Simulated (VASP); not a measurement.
All values below come from LDA (Ceperley-Alder, Perdew-Zunger), VASP's LDA PAW potentials (set 64) (plane waves; VASP).

A VASP calculation is set up with these files.

KPOINTS:
```
kpoints
0
gamma
5 5 5
```

INCAR:
```
! general
SYSTEM  = FeO
PREC    = Accurate
ENCUT   = 400
LREAL   = .False.   ! projection in real space or not
LASPH   = .True.

! electronic loop
EDIFF   = 1E-6   ! SCF stop (eV)
NELM    = 100
ALGO    = Normal
LMAXMIX = 4   ! l cut-off of mixed one-centre charges

! smearing
ISMEAR  = -1
SIGMA   = 0.01

! spin
ISPIN   = 2   ! spin-polarised
MAGMOM  = 4.0 -4.0 0.0 0.0

! ions
IBRION  = 2   ! conjugate gradients
NSW     = 50   ! most ionic steps
ISIF    = 3   ! ions, shape and volume
EDIFFG  = -0.01   ! ionic stop

! output
LWAVE   = .False.
LCHARG  = .False.
LORBIT  = 11   ! lm-projected
```

POSCAR:
```
FeO
1
    4.3300000000     2.1650000000     2.1650000000
    2.1650000000     4.3300000000     2.1650000000
    2.1650000000     2.1650000000     4.3300000000
Fe O
2 2
Direct
  0.0000000000   0.0000000000   0.0000000000
  0.5000000000   0.5000000000   0.5000000000
  0.2500000000   0.2500000000   0.2500000000
  0.7500000000   0.7500000000   0.7500000000
```

POTCAR, in this order: Fe O (LDA.64 set). Program: vasp_std.

Task: What will the output report for the number of irreducible k-points (NKPTS), largest plane-wave count, number of space-group operations, FFT grid (NGX, NGY, NGZ)?

Result: 
```
Item                                           Value
--------------------------------------  ------------
number of irreducible k-points (NKPTS)            19
largest plane-wave count                         750
number of space-group operations                  12
FFT grid (NGX, NGY, NGZ)                36 × 36 × 36
```

The structure is a typed FeO crystal (Fm-3m if the spins are ignored). The antiferromagnetic order set by MAGMOM lowers the symmetry to 12 operations from the start. This run relaxes the cell, which ends in space group R-3m. The symmetry of the magnetic start was kept, so distortions that lower it aren't found. The k-mesh is coarse (spacing up to 0.53 per Å, 2π included), so the energy and the relaxed cell may not be converged in it. The run is one of a series of settings (EDIFFG = -0.01, IBRION = 2, ISIF = 3, NSW = 50 against the base run), some of them coarse on purpose.
